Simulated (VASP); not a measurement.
All values below come from PBEsol GGA, VASP's PBE PAW potentials (set 64) (plane waves; VASP).

A VASP calculation is set up with these files.

### KPOINTS
```
Automatic mesh
0
Gamma
3 3 3
0 0 0
```

POSCAR:
```
CrHgF6
1.0
  2.6229720000   1.5143730000   4.8643650000
 -2.6229720000   1.5143730000   4.8643650000
  0.0000000000  -3.0287470000   4.8643650000
F Cr Hg
6 1 1
Direct
  0.2561700000   0.6070540000   0.9195320000
  0.9419190000   0.2309100000   0.6212280000
  0.6207260000   0.9167310000   0.2478540000
  0.7491630000   0.3880500000   0.0726490000
  0.0627800000   0.7678720000   0.3857300000
  0.3838820000   0.0808270000   0.7557020000
 -0.0112540000  -0.0034400000   0.0020590000
  0.4966150000   0.5119950000   0.4952450000
```

INCAR:
```
SYSTEM  =  CrHgF6
PREC  =  Accurate; ENCUT  =  400; LREAL  =  F
LASPH  =  T
EDIFF  =  1E-6; NELM  =  100; ALGO  =  Normal
LMAXMIX  =  6
ISMEAR  =  0; SIGMA  =  0.1
GGA  =  PS
MAGMOM  =  6*0.0 3.0 0.0
ISPIN  =  2
ISIF  =  2
LWAVE  =  F; LCHARG  =  F; LORBIT  =  11
```

POTCAR, in this order: F Cr_pv Hg (PBE.64 set). Program: vasp_std.

At this cut-off the stress carries a Pulay error, which pulls relaxed volumes low. The moments were started parallel, and other spin orders were not tried in this run. Unless said otherwise, spin-orbit coupling is left out, though it shifts the bands of the heavy elements here.

Problem. What does the run give for the energy per atom (σ→0), cell moment, pressure, largest force, band gap (on the k-mesh)?

Solution. 
```json
{
  "energy per atom (σ→0)": "-456.8 kJ/mol-atom",
  "cell_moment": "2.00 μB",
  "band gap (on the k-mesh)": "none (metal, semimetal or under 0.01 eV)",
  "pressure": "-18.64 GPa",
  "largest_force": "2.139 eV/Å"
}
```

**OSZICAR**
```
...
DAV:  17    -0.379000972051E+02   -0.26851E-03   -0.94704E-04  2445   0.179E-01    0.291E-01
DAV:  18    -0.379001615846E+02   -0.64379E-04   -0.60566E-04  2549   0.119E-01    0.188E-01
DAV:  19    -0.379001897822E+02   -0.28198E-04   -0.81813E-05  2471   0.672E-02    0.153E-01
DAV:  20    -0.379001904343E+02   -0.65214E-06   -0.99509E-05  2676   0.601E-02    0.125E-01
DAV:  21    -0.379001993356E+02   -0.89013E-05   -0.71520E-05  2997   0.578E-02    0.954E-02
DAV:  22    -0.379002028472E+02   -0.35116E-05   -0.24476E-05  2762   0.401E-02    0.616E-02
DAV:  23    -0.379002037108E+02   -0.86360E-06   -0.56987E-06  2157   0.213E-02
   1 F= -.37900204E+02 E0= -.37878879E+02  d E =-.426503E-01  mag=     1.9985
```

The structure comes from a measured CrHgF6 entry of the Crystallography Open Database, whose conditions weren't checked. The cell was rescaled from the measured one and not relaxed at this level, and the atoms were moved at random from their ideal sites, so the pressure and forces are not those of the measured crystal. The k-mesh is coarse (spacing up to 0.48 per Å, 2π included), so the numbers may not be converged in it.
